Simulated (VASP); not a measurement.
Output of a VASP run:

**OSZICAR**
```
       N       E                     dE             d eps       ncg     rms          rms(c)
DAV:   1     0.115063820329E+03    0.11506E+03   -0.85161E+03  1456   0.122E+03
DAV:   2     0.668316216017E+00   -0.11440E+03   -0.10837E+03  1636   0.279E+02
DAV:   3    -0.448308295437E+01   -0.51514E+01   -0.51260E+01  1746   0.609E+01
DAV:   4    -0.451206292194E+01   -0.28980E-01   -0.28977E-01  1576   0.477E+00
DAV:   5    -0.451223235802E+01   -0.16944E-03   -0.16943E-03  1711   0.346E-01    0.641E+00
DAV:   6    -0.415948468491E+01    0.35275E+00   -0.79896E-01  2065   0.138E+01    0.513E+00
DAV:   7    -0.415287684971E+01    0.66078E-02   -0.13635E-01  1566   0.304E+00    0.260E+00
DAV:   8    -0.415180755432E+01    0.10693E-02   -0.15399E-02  1536   0.177E+00    0.209E-01
DAV:   9    -0.415151384243E+01    0.29371E-03   -0.24994E-03  1711   0.774E-01    0.668E-02
DAV:  10    -0.415152573070E+01   -0.11888E-04   -0.21232E-04  1541   0.190E-01    0.362E-02
DAV:  11    -0.415153602741E+01   -0.10297E-04   -0.28410E-05  1526   0.559E-02    0.127E-02
DAV:  12    -0.415153912055E+01   -0.30931E-05   -0.60842E-06  1526   0.201E-02    0.611E-03
DAV:  13    -0.415153942958E+01   -0.30903E-06   -0.32277E-07  1666   0.534E-03    0.172E-03
DAV:  14    -0.415153935962E+01    0.69960E-07   -0.14143E-07  1373   0.304E-03
   1 F= -.41515394E+01 E0= -.41515394E+01  d E =0.000000E+00
```

OUTCAR:
```
------------------------ aborting loop because EDIFF is reached ----------------------------------------
  FORCE on cell =-STRESS in cart. coord.  units (eV):
  Direction    XX          YY          ZZ          XY          YZ          ZX
  --------------------------------------------------------------------------------------
  Total       -0.0027541     -0.0027541     -0.0027541      0.0000000     -0.0000000      0.0000000
  in kB       -0.0715532     -0.0715532     -0.0715532      0.0000000     -0.0000000      0.0000000
  external PRESSURE =      -0.0715532 kB  Pullay stress =       0.0000000 kB
  volume of cell :       61.67
      direct lattice vectors                 reciprocal lattice vectors
     0.000000000  3.135750045  3.135750045    -0.159451485  0.159451485  0.159451485
     3.135750045  0.000000000  3.135750045     0.159451485 -0.159451485  0.159451485
     3.135750045  3.135750045  0.000000000     0.159451485  0.159451485 -0.159451485
  FREE ENERGIE OF THE ION-ELECTRON SYSTEM (eV)
  ---------------------------------------------------
  free  energy   TOTEN  =        -4.1515393596 eV

  energy  without entropy=       -4.1515393596  energy(sigma->0) =       -4.15153936

 total charge

# of ion       s       p       d       tot
------------------------------------------
    1        0.701   0.347   9.398  10.446
    2        1.469   2.270   0.027   3.766
--------------------------------------------------
tot          2.170   2.617   9.425  14.212
```
(Selected blocks of OUTCAR.)

**POSCAR**
```
HgSe
1
    0.0000000000     3.1357500451     3.1357500451
    3.1357500451     0.0000000000     3.1357500451
    3.1357500451     3.1357500451     0.0000000000
Hg Se
1 1
Direct
  0.0000000000   0.0000000000   0.0000000000
  0.2500000000   0.2500000000   0.2500000000
```

Q: Write an INCAR and KPOINTS that could have produced this output.

A: This is not unique; one that fits is the input of the run itself, PW91 GGA, plane waves, VASP's PBE PAW potentials (set 64).

**INCAR**
```
SYSTEM = HgSe
PREC = Accurate
ENCUT = 520
EDIFF = 1E-7
NELM = 100
ALGO = Normal
LREAL = .FALSE.
LASPH = .TRUE.
ISMEAR = -5
GGA = 91
LMAXMIX = 6
LWAVE = .FALSE.
LCHARG = .TRUE.
LORBIT = 11
NEDOS = 601
ISIF = 2
```

### KPOINTS
```
Automatic mesh
0
Gamma
11 11 11
0 0 0
```

POTCAR, in this order: Hg Se (PBE.64 set). Program: vasp_std.

For a metal the tetrahedron method with Blöchl corrections gives inexact stress and forces.

The compound is HgSe in the zinc blende structure. It was relaxed first, which changed the volume by +10 %.
